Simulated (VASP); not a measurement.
```
CELL_PARAMETERS angstrom
      4.04527     0.00000     0.00000
      0.00000     4.04527     0.00000
      0.00000     0.00000     4.04527
ATOMIC_POSITIONS crystal
  Sc 0.00000 0.00000 0.00000
  Rh 0.00000 0.50000 0.50000
  Rh 0.50000 0.00000 0.50000
  Rh 0.50000 0.50000 0.00000
  C  0.50000 0.50000 0.50000
```

The numbers are results of PBEsol GGA, VASP's PBE PAW potentials (set 64) (plane waves; VASP 6.6.1), not measurements. Settings: 520 eV cut-off, 9×9×9 Γ-centred mesh, tetrahedra with Blöchl corrections, potentials Sc_sv Rh_pv C.

### Question
Tabulate the total density of states (states/eV per cell) against energy (eV; zero at the valence-band maximum or, without a gap, the Fermi level), from -9.98 to 1.71 eV.

### Answer

```
E (eV) | DOS (states/eV)
    -9.98 |  0.00
    -9.68 |  0.00
    -9.27 |  0.00
    -8.97 |  0.00
    -8.56 |  0.00
    -8.26 | # 0.40
    -7.95 | #### 1.21
    -7.54 | ####### 2.20
    -7.24 | ####### 2.20
    -6.93 | ###### 1.73
    -6.53 | ###### 1.77
    -6.22 | ####### 2.30
    -5.82 | ####### 2.28
    -5.51 | ######## 2.53
    -5.21 | ######## 2.38
    -4.80 | ######## 2.42
    -4.49 | ################ 4.91
    -4.09 | ############### 4.59
    -3.78 | ############################## 9.33
    -3.48 | ############################# 9.15
    -3.07 | ####################### 7.06
    -2.77 | ################### 5.86
    -2.46 | ############## 4.47
    -2.05 | ####################### 7.29
    -1.75 | ########################## 7.96
    -1.34 | ################ 4.99
    -1.04 | ######## 2.55
    -0.73 | ####### 2.11
    -0.33 | ########### 3.56
    -0.02 | ## 0.71
     0.39 | ## 0.73
     0.69 | ############# 4.07
     1.00 | ############## 4.50
     1.40 | ########## 3.23
     1.71 | ######################## 7.43
```
Higher energies are left out: the run held 36 bands, of which the electrons fill the equivalent of 30, so states are missing further up.
Within 2 eV below the Fermi level the largest weight inside VASP's projection spheres is Rh d.

The structure comes from a computed database's ScRh3C entry (Pm-3m); how it stands against other phases isn't given here. It was relaxed first.
